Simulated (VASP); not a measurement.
Method: PBEsol GGA, VASP's PBE PAW potentials (set 64) (plane waves; VASP).

The input files of a VASP run:

**POSCAR**
```
Mg2Si
1
   -0.0000000000     3.1614708353     3.1614708353
    3.1614708353    -0.0000000000     3.1614708353
    3.1614708353     3.1614708353     0.0000000000
Mg Si
2 1
Direct
  0.2500000000   0.2500000000   0.2500000000
  0.7500000000   0.7500000000   0.7500000000
  1.0000000000   0.0000000000   0.0000000000
```

KPOINTS:
```
Automatic mesh
0
Gamma
8 8 8
0 0 0
```

### INCAR
```
LWAVE = F
ISIF = 2
GGA = PS   ! PBEsol
LASPH = T   ! aspherical one-centre terms
ALGO = Normal   ! blocked Davidson
SYSTEM = Mg2Si
NEDOS = 601
EDIFF = 1E-7
ISMEAR = -5   ! tetrahedra, Bloechl
ENCUT = 400   ! plane-wave cut-off (eV)
NELM = 100
LREAL = F   ! projection in real space or not
PREC = Accurate
LCHARG = T
LORBIT = 11
```

POTCAR, in this order: Mg Si (PBE.64 set). Program: vasp_std.

Output of the run:

**OSZICAR**
```
       N       E                     dE             d eps       ncg     rms          rms(c)
DAV:   1     0.232173622951E+01    0.23217E+01   -0.24287E+03   464   0.586E+02
DAV:   2    -0.999991709030E+01   -0.12322E+02   -0.12063E+02   728   0.592E+01
DAV:   3    -0.102158247214E+02   -0.21591E+00   -0.21591E+00   544   0.924E+00
DAV:   4    -0.102172063494E+02   -0.13816E-02   -0.13816E-02   760   0.858E-01
DAV:   5    -0.102172080289E+02   -0.16795E-05   -0.16795E-05   560   0.214E-02    0.351E+00
DAV:   6    -0.974557676214E+01    0.47163E+00   -0.11441E+00   488   0.441E+00    0.196E+00
DAV:   7    -0.967201375890E+01    0.73563E-01   -0.37319E-01   600   0.268E+00    0.882E-01
DAV:   8    -0.966886369649E+01    0.31501E-02   -0.91823E-03   512   0.693E-01    0.203E-01
DAV:   9    -0.966884264103E+01    0.21055E-04   -0.18555E-04   672   0.885E-02    0.129E-01
DAV:  10    -0.966886233658E+01   -0.19696E-04   -0.58360E-05   560   0.435E-02    0.572E-02
DAV:  11    -0.966886014404E+01    0.21925E-05   -0.43682E-06   640   0.111E-02    0.169E-02
DAV:  12    -0.966885974011E+01    0.40393E-06   -0.12893E-06   528   0.562E-03    0.116E-03
DAV:  13    -0.966885974048E+01   -0.36800E-09   -0.59033E-08   392   0.144E-03
   1 F= -.96688597E+01 E0= -.96688597E+01  d E =0.000000E+00
```

OUTCAR:
```
------------------------ aborting loop because EDIFF is reached ----------------------------------------
  FORCE on cell =-STRESS in cart. coord.  units (eV):
  Direction    XX          YY          ZZ          XY          YZ          ZX
  --------------------------------------------------------------------------------------
  Total        0.0204107      0.0204107      0.0204107     -0.0000000      0.0000000     -0.0000000
  in kB        0.5174535      0.5174535      0.5174535     -0.0000000      0.0000000     -0.0000000
  external PRESSURE =       0.5174535 kB  Pullay stress =       0.0000000 kB
  volume of cell :       63.20
      direct lattice vectors                 reciprocal lattice vectors
     0.000000000  3.161470835  3.161470835    -0.158154235  0.158154235  0.158154235
     3.161470835  0.000000000  3.161470835     0.158154235 -0.158154235  0.158154235
     3.161470835  3.161470835  0.000000000     0.158154235  0.158154235 -0.158154235
  FREE ENERGIE OF THE ION-ELECTRON SYSTEM (eV)
  ---------------------------------------------------
  free  energy   TOTEN  =        -9.6688597405 eV

  energy  without entropy=       -9.6688597405  energy(sigma->0) =       -9.66885974

 total charge

# of ion       s       p       d       tot
------------------------------------------
    1        0.182   0.144   0.025   0.350
    2        0.182   0.144   0.025   0.350
    3        0.757   0.954   0.000   1.711
--------------------------------------------------
tot          1.120   1.242   0.049   2.412
```
(Selected blocks of OUTCAR.)

### OUTCAR
```
 val. band max:        3.6341704312   @ k =   0.0000   0.0000   0.0000

 cond. band min:       3.7423640151   @ k =   0.5000   0.5000   0.0000


 Fermi energy:         3.6566044663

 k-point     1 :       0.0000    0.0000    0.0000
  band No.  band energies     occupation
      1      -5.5432      2.00000
      2       3.6342      2.00000
      3       3.6342      2.00000
      4       3.6342      2.00000
      5       5.5262      0.00000
      6       6.1946      0.00000
      7       6.1946      0.00000
      8       6.1946      0.00000

 k-point     2 :       0.1250    0.0000    0.0000
  band No.  band energies     occupation
      1      -5.4007      2.00000
      2       2.4707      2.00000
      3       3.4772      2.00000
      4       3.4772      2.00000
      5       5.6886      0.00000
      6       6.4717      0.00000
      7       6.4717      0.00000
      8       6.9475      0.00000

 k-point     3 :       0.2500    0.0000    0.0000
  band No.  band energies     occupation
      1      -4.9944      2.00000
      2       0.8121      2.00000
      3       3.1985      2.00000
      4       3.1985      2.00000
      5       5.3139      0.00000
      6       6.6395      0.00000
      7       6.6395      0.00000
      8       8.4703      0.00000

 k-point     4 :       0.3750    0.0000    0.0000
  band No.  band energies     occupation
      1      -4.4276      2.00000
      2      -0.5695      2.00000
      3       2.9967      2.00000
      4       2.9967      2.00000
      5       5.0242      0.00000
      6       6.3173      0.00000
      7       6.3173      0.00000
      8       8.7225      0.00000

 k-point     5 :       0.5000    0.0000    0.0000
  band No.  band energies     occupation
      1      -4.0848      2.00000
      2      -1.1911      2.00000
      3       2.9272      2.00000
      4       2.9272      2.00000
      5       4.9237      0.00000
      6       6.1567      0.00000
      7       6.1567      0.00000
...
```

The compound is Mg2Si in the antifluorite structure. It was relaxed first.
